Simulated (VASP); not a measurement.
All values below come from PBE GGA, VASP's PBE PAW potentials (set 64) (plane waves; VASP).

The input files of a VASP run:

KPOINTS:
```
Automatic mesh
0
Gamma
10 10 10
0 0 0
```

**POSCAR**
```
Eu
1.0
 -2.2276439632   2.2276439632   2.2053675236
  2.2276439632  -2.2276439632   2.2053675236
  2.2276439632   2.2276439632  -2.2053675236
Eu
1
Cart
  0.0000000000   0.0000000000   0.0000000000
```

**INCAR**
```
# general
SYSTEM   =  Eu
PREC     =  Accurate
ENCUT    =  480
LREAL    =  .False.   # projection in real space or not
LASPH    =  .True.

# electronic loop
EDIFF    =  1E-7   # SCF stop (eV)
NELM     =  100
ALGO     =  Normal   # blocked Davidson
LMAXMIX  =  6

# smearing
ISMEAR   =  1   # Methfessel-Paxton
SIGMA    =  0.1   # width (eV)

# functional
GGA      =  PE   # PBE

# ions
ISIF     =  2

# output
LWAVE    =  .False.
LCHARG   =  .False.
```

POTCAR, in this order: Eu_2 (PBE.64 set). Program: vasp_std.

Output

OSZICAR:
```
       N       E                     dE             d eps       ncg     rms          rms(c)
DAV:   1     0.892712029693E+01    0.89271E+01   -0.37769E+03  1688   0.783E+02
DAV:   2    -0.168638913095E+01   -0.10614E+02   -0.10438E+02  2416   0.106E+02
DAV:   3    -0.183661073741E+01   -0.15022E+00   -0.14910E+00  2104   0.941E+00
DAV:   4    -0.183940308216E+01   -0.27923E-02   -0.27923E-02  2720   0.154E+00
DAV:   5    -0.183940863693E+01   -0.55548E-05   -0.55549E-05  2144   0.584E-02    0.691E+00
DAV:   6    -0.185245298785E+01   -0.13044E-01   -0.15301E-03  2568   0.438E-01    0.412E+00
DAV:   7    -0.185993377113E+01   -0.74808E-02   -0.36803E-03  2408   0.640E-01    0.567E-02
DAV:   8    -0.185995452267E+01   -0.20752E-04   -0.11499E-04  2784   0.894E-02    0.180E-02
DAV:   9    -0.185995995411E+01   -0.54314E-05   -0.78626E-06  2576   0.240E-02    0.578E-03
DAV:  10    -0.185995976559E+01    0.18852E-06   -0.13446E-06  2528   0.906E-03    0.159E-03
DAV:  11    -0.185995984365E+01   -0.78066E-07   -0.23290E-08  1408   0.137E-03
   1 F= -.18599598E+01 E0= -.18599672E+01  d E =0.219979E-04
```

### OUTCAR
```
------------------------ aborting loop because EDIFF is reached ----------------------------------------
  FORCE on cell =-STRESS in cart. coord.  units (eV):
  Direction    XX          YY          ZZ          XY          YZ          ZX
  --------------------------------------------------------------------------------------
  Total        0.0290506      0.0290506      0.0553411      0.0000000      0.0000000      0.0000000
  in kB        1.0632458      1.0632458      2.0254708      0.0000000      0.0000000      0.0000000
  external PRESSURE =       1.3839875 kB  Pullay stress =       0.0000000 kB
  volume of cell :       43.78
      direct lattice vectors                 reciprocal lattice vectors
    -2.227643963  2.227643963  2.205367524     0.000000000  0.224452385  0.226719581
     2.227643963 -2.227643963  2.205367524     0.224452385  0.000000000  0.226719581
     2.227643963  2.227643963 -2.205367524     0.224452385  0.224452385  0.000000000
 POSITION                                       TOTAL-FORCE (eV/Angst)
 -----------------------------------------------------------------------------------
      0.00000      0.00000      0.00000        -0.000000      0.000000      0.000000
 -----------------------------------------------------------------------------------
    total drift:                                0.000000     -0.000000      0.000000
  FREE ENERGIE OF THE ION-ELECTRON SYSTEM (eV)
  ---------------------------------------------------
  free  energy   TOTEN  =        -1.8599598437 eV

  energy  without entropy=       -1.8599818415  energy(sigma->0) =       -1.85996718
```
(Selected blocks of OUTCAR.)

The 4f electrons are frozen in the core of the lanthanide potential, so 4f levels, which can set the real gap, and their magnetism are missing.

The compound is Eu in the bcc structure. This cell was strained or had an atom moved on purpose.
